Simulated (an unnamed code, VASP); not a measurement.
## Cross-check of AlO (Al2O2 bilayer, AA') between VASP and the unnamed code

One calculation is typed for both programs; each brings its own data sets. How far apart do they land? Of the first pair: The structure shown is the start of the unnamed-code relaxation below; VASP solves that cell, so the two are compared at the walk's first step.

Main program and level: unnamed code; plane waves, with VASP 6.6.1 beside it; PBE with D4.

## Step 1: Set-up

The cell holds 8 atoms: 4 O and 4 Al. Cell: a = 2.964 Å, b = 2.964 Å, c = 53.042 Å, α = 90.0°, β = 90.0°, γ = 120.0°. Vacuum lies along c.

## Step 2: unnamed code: relaxation, PBE with D4

The unnamed code runs on its default PAW (the set named soft_2) files.

The two programs are compared at the cell with which this relaxation starts, whose forces are those of its first step.

input.yaml reads:

```yaml
crystal:
  lattice:
    - [2.964, 0.0, 0.0]
    - [-1.482, 2.5668992968, 0.0]
    - [0.0, 0.0, 53.0422852694]
  atoms:
    - { symbol: O, position: [0.3333333333, 0.6666666667, 0.3959105437] }
    - { symbol: Al, position: [0.0, 0.0, 0.4114749432] }
    - { symbol: Al, position: [0.0, 0.0, 0.4570989201] }
    - { symbol: O, position: [0.3333333333, 0.6666666667, 0.4726633196] }
    - { symbol: O, position: [0.0, 0.0, 0.5273366804] }
    - { symbol: Al, position: [0.3333333333, 0.6666666667, 0.5429010799] }
    - { symbol: Al, position: [0.3333333333, 0.6666666667, 0.5885250568] }
    - { symbol: O, position: [0.0, 0.0, 0.6040894563] }
  periodic: [true, true, false]
kpoints:
  mp_grid: { grid: [12, 12, 1] }
hamiltonian:
  xc: pbe
  dispersion: d4
scf:
  occupations: { method: fermi_dirac, width: 0.05 }
  convergence: { dr2_threshold: 1.0e-09 }
relax:
  f_tol: 0.004
  max_steps: 90
  cell: {}
output:
  write_potential: true
  write_density: true
  volumetric_format: npy
```

Started as:

```sh
dft run input.yaml --threads 4 --pin off --max-ram 6144MiB --backend cpu --events-out ev --progress --plain --runs-dir out
```

Numbers of over 12 decimals in the logs are rounded to 6 here.

Output:

```text
Warning: relax.cell: scf.convergence.dr2_threshold = 1e-9 eV is looser than the 1.80677544217e-10 eV advised for a relaxation that steers and ends on the stress (1e-10 eV for each atom of the cell: 8, times the square of relax.cell.stress_2d_tol = 0.05 N/m over 21.0 Å (the atoms' height at the walk's start and 5 Å past either face), 2.376e-2 GPa, over a crystal's default 0.05). What an SCF threshold leaves in a stress goes as its square root, and in the free energy as the threshold itself, and one threshold admits the most on a small cell: [figures from the program's tests cut] Set scf.convergence.dr2_threshold to 1.80677544217e-10 eV or tighter. [rest of the remark cut]
Engine: dft, x86_64-unknown-linux-gnu
Pseudopotentials: kind: paw
Pseudopotential: O, paw, valence charge 6, recommended cutoff 420 eV (normal), O.paw
Pseudopotential: Al, paw, valence charge 3, recommended cutoff 420 eV (normal), Al.paw
Functional definition: PBE
  parameter kappa = 0.804
  parameter beta = 0.066725
  exchange = pbe_x(kappa = kappa, mu = beta*pi^2/3)
  correlation = pbe_c(beta = beta)
Crystal: 8 atoms, lattice volume = 403.561 Å³
Basis set: ecut = 420 eV, 7749 PW (Γ), exchange–correlation on 40×40×720 points (8 copies of the dense FFT grid, shifted against one another)
Bands: 26, of which v1, the nominal top of the filled ones, is band 18 counted from 1 (17 counted from 0)
Symmetry: 12 space group operations
Space group: P-3m1 (ITA 164), of the structure as read, at distance tolerance 7.4e-5 Å
k-points: 19 of 144
Non-local potential: O, projectors of the file, l = 0: 2, l = 1: 2, l = 2: 1
Non-local potential: Al, projectors of the file, l = 0: 2, l = 1: 2, l = 2: 1
PAW form: soft (Blöchl's): semilocal exchange-correlation on the pseudo side does not see the compensation charge
PAW one-centre angular grid: O, 110 points (default); XC on 64 Gauss nodes
PAW one-centre angular grid: Al, 110 points (default); XC on 64 Gauss nodes
Initial density: superposition of atomic densities (neutral atoms: chi_scale 0, normalization atom), corrected by the library's trained network
Initial wavefunctions: pseudopotential atomic-orbital guess
Functional: x = pbe(κ = 0.804, μ = 0.219515), c = pbe(β = 0.066725)
SCF iter   1: F=—  HF=-4428.357665 eV  |F-HF|=—  |Δ(HF+E_count)|=         —  Δρ=3.81e-3  dr2=5.91e-2  ethr=1.77e-3  ⟨swp⟩=13.9  Hψ=4390  notcnv=0  defer=12
preconditioner: auto → Resta (q_TF=auto, 1.824 Å⁻¹)  ε∞=1.7  [insulator: Δε(μ)=1.497 eV  Ē_g=12.842 eV  σ=0.050 eV  W_gap=1.00  n_scr=30 (ndim 8)  ℏωp=11.1 eV  f_vac=0.728  D(μ)=0.00/eV (n_scr^D=0)  ε∞_Penn≈1.7  vacuum switching on, ρ_ref=1.2e-2 e/Å³]
SCF iter   2: F=—  HF=-4428.354466 eV  |F-HF|=—  |Δ(HF+E_count)|=   3.20e-3  Δρ=2.42e-3  dr2=2.76e-2  ethr=1.64e-4  ⟨swp⟩=4.3  Hψ=1425  notcnv=0  defer=58
SCF iter   3: F=—  HF=-4428.350335 eV  |F-HF|=—  |Δ(HF+E_count)|=   4.13e-3  Δρ=9.37e-4  dr2=2.89e-3  ethr=7.65e-5  ⟨swp⟩=2.8  Hψ=786  notcnv=0  defer=58
SCF iter   4: F=—  HF=-4428.351992 eV  |F-HF|=—  |Δ(HF+E_count)|=   1.66e-3  Δρ=6.16e-4  dr2=2.31e-3  ethr=8.03e-6  ⟨swp⟩=3.8  Hψ=1089  notcnv=0  defer=58
SCF iter   5: F=—  HF=-4428.351946 eV  |F-HF|=—  |Δ(HF+E_count)|=   4.62e-5  Δρ=7.70e-5  dr2=2.50e-5  ethr=6.41e-6  ⟨swp⟩=2.9  Hψ=797  notcnv=0  defer=57
SCF iter   6: F=—  HF=-4428.351986 eV  |F-HF|=—  |Δ(HF+E_count)|=   4.08e-5  Δρ=5.88e-5  dr2=1.20e-5  ethr=6.95e-8  ⟨swp⟩=3.9  Hψ=1297  notcnv=0  defer=57
SCF iter   7: F=—  HF=-4428.351992 eV  |F-HF|=—  |Δ(HF+E_count)|=   6.05e-6  Δρ=1.01e-5  dr2=3.93e-7  ethr=3.34e-8  ⟨swp⟩=2.5  Hψ=818  notcnv=0  defer=57
SCF iter   8: F=—  HF=-4428.352005 eV  |F-HF|=—  |Δ(HF+E_count)|=   1.23e-5  Δρ=2.33e-6  dr2=2.13e-8  ethr=1.09e-9  ⟨swp⟩=3.4  Hψ=1105  notcnv=0  defer=57
SCF iter   9: F=-4428.352005 eV  HF=-4428.352005 eV  |F-HF|=4.30e-9  |Δ(HF+E_count)|=   9.45e-8  Δρ=3.65e-7  dr2=3.68e-10  ethr=2.78e-12  ⟨swp⟩=9.8  Hψ=4198  notcnv=0
SCF 1 converged in 9 iterations: F = -4428.352005 eV  dr2 = 3.68e-10
  greatest PAW one-centre occupation: 0.864 electrons in one spin orbital (limit 2), on the O atom at site 4 (counted from 0), in its partial waves of l = 0
relax step   1: F+E_penalty+E_count = -4428.35200485 eV  Δ(F+E_penalty+E_count) = +0.000e0 eV  max|allowed force component| = 3.771e0 eV/Å  Δτ_max = 0.0000 Å  P = -11.857 N/m  Ω = 403.561 Å³  fix = [c, alpha, beta]  reactions: c +0.000 N/m  (9 SCF iters, accepted)
[...]
relax step   8: F+E_penalty+E_count = -4429.41048928 eV  Δ(F+E_penalty+E_count) = -1.470e-4 eV  max|allowed force component| = 6.480e-4 eV/Å  Δτ_max = 0.0005 Å  P = -0.003 N/m  Ω = 401.236 Å³  energy of the carried Pulay correction = +1.336e-4 eV  fix = [c, alpha, beta]  reactions: c -0.000 N/m  (6 SCF iters, accepted)
[...]
relax step   9: F+E_penalty+E_count = -4429.41030812 eV  Δ(F+E_penalty+E_count) = +1.812e-4 eV  max|allowed force component| = 6.561e-4 eV/Å  Δτ_max = 0.0000 Å  P = -0.005 N/m  Ω = 401.236 Å³  fix = [c, alpha, beta]  reactions: c -0.000 N/m  stress off target by 5.11e-3 N/m on what of the cell is left free  SCF on the basis re-selected at this cell (its energy is not comparable with the rows above)  (4 SCF iters)
basis re-selected at this cell: Δ(F+E_penalty+E_count) = +1.812e-4 eV, ΔP = -0.002 N/m vs the last step (what re-selecting the basis moved, of the pressure what is left beyond the Pulay correction that the steps carried, after the strain that the cell walked since its last selection, with what the two solves' SCF thresholds leave and, on support functions, any second-order correction that the steps lacked; it is no m [...]
WARN: The output density's exchange-correlation potential varies sharply where the density is thin. Do not read a vacuum level from v_tot or v_xc, or from such a field of the output density. On a cell that repeats whose density bears no net charge and no dipole along the vacuum's axis use v_es (v_loc + v_h of the components); under efield.dipole_correction with no amplitude use v_es + v_field, which holds any externa [...]
SCF converged after 4 iterations
Free energy (F): -4429.410308 eV
Harris-Foulkes:  -4429.410308 eV  (|F-HF|=6.73e-11)
Internal energy: -4429.410308 eV  (E = F + TS)
E sigma→0 (E₀):  -4429.410308 eV
Entropy (-TS):   -0.000001 eV (-0.000 meV/atom)
Fermi energy:    -4.343641 eV
--- Per-component energies (eV) ---
  E_band       = -485.156651
  E_kinetic    = 808.472150
  E_local      = -141016.425718  (includes V_loc(G=0)·N_el)
  E_nonlocal   = 232.024172
  E_hartree    = 70074.098121
  E_xc         = -457.863364
  E_vxc        = -497.327542  (∫ρ·V_xc dr)
  E_paw        = -2504.151150  (= ΣΔE_a)
  E_vpaw       = -160.103310  (= ΣTr[D̂ρ^β])
  E_aug_tail   = 0.009991  (compensation charges beyond the density's cutoff)
  E_ewald      = 68436.018038
  E_disp       = -1.592547  (pairwise vdW)
  E_smearing   = -0.000001  (= −TS)
  E_closure    = -0.000000  (closes the sum)
  Σ components = -4429.410308   (vs F -4429.410308, Δ=0.00e0)
--- Forces (eV/Å), atoms counted from 1 ---
  atom   1  O      0.00000000     0.00000000    -0.00010472
  atom   2  Al    -0.00000000    -0.00000000    -0.00033560
  atom   3  Al    -0.00000000    -0.00000000    -0.00020513
  atom   4  O      0.00000000     0.00000000     0.00065607
  atom   5  O     -0.00000000    -0.00000000    -0.00065607
  atom   6  Al    -0.00000000     0.00000000     0.00020513
  atom   7  Al     0.00000000     0.00000000     0.00033560
  atom   8  O     -0.00000000    -0.00000000     0.00010472
  max |Σ_I F_I| component: 1.11e-16 eV/Å
--- 2D stress c σ (N/m, compression-positive) ---
       -0.005106      -0.000000      -0.000000
       -0.000000      -0.005106      -0.000000
       -0.000000      -0.000000      -0.000000
  P = ½ c Tr σ = -0.0051 N/m
--- Band table (eV; the first three rows and the last of 19) ---
  k-point 0: bands = [... 14 lower, -9.4710, -9.4710, -7.6604, -6.9793, -3.3158, -2.7683, -0.9094, -0.6145, ... 4 higher]
  k-point 1: bands = [... 14 lower, -9.5200, -9.5191, -7.4487, -6.8720, -2.9681, -2.4695, -0.7118, -0.4236, ... 4 higher]
  k-point 2: bands = [... 14 lower, -9.6487, -9.6470, -7.0571, -6.6616, -2.1485, -1.7641, -0.2440, 0.0224, ... 4 higher]
  k-point 18: bands = [... 14 lower, -9.1060, -9.1060, -4.9353, -4.9353, -3.5003, -3.4345, -0.5347, -0.5347, ... 4 higher]
  the weakly bound empty levels are not read free of the cell's end (no_gap_told)
--- Relaxed structure (7 steps of the walk, 7 accepted, 2 SCFs on fresh bases) ---
  F+E_penalty+E_count = -4429.41030812 eV   max|allowed force component| = 6.561e-4 eV/Å   (the final SCF, on the basis selected at the relaxed cell)
  cell:  # Å, volume = 401.2358 Å³
    - [2.955449, 0, 0]
    - [-1.477724, 2.559494, 0]
    - [0, 0, 53.0422852694]
  atoms:
    - { symbol: O, position: [0.333333, 0.666667, 0.402160] }
    - { symbol: Al, position: [9.251858539620035e-18, -5.088522196306341e-17, 0.414660] }
    - { symbol: Al, position: [9.251858539620039e-18, -5.0885221963063406e-17, 0.463747] }
    - { symbol: O, position: [0.333333, 0.666667, 0.476060] }
    - { symbol: O, position: [9.25185853962003e-18, -5.0885221963063424e-17, 0.523940] }
    - { symbol: Al, position: [0.333333, 0.666667, 0.536253] }
    - { symbol: Al, position: [0.333333, 0.666667, 0.585340] }
    - { symbol: O, position: [9.251858539620017e-18, -5.0885221963063424e-17, 0.597840] }
```

Wall time 30 s (4 threads of Intel Xeon Platinum 8488C (Sapphire Rapids), shared host); peak memory 0.86 GiB.

(Continued in part 2 of 2.)

[Lines on the potential files, build, host, timing and source positions are cut from VASP's logs without a mark.]

[Logs are printed without paths, hosts, clocks, repeated set-up lines and the standing remarks that a program may print on its own settings, such as how far it seeks lower states.]

[Hosts, paths, dates, database ids (printed as entryN), source tags and the programs' standing remarks are cut or masked in the printed files.]

[VASP runs that did not converge can be left out without a line of their own.]
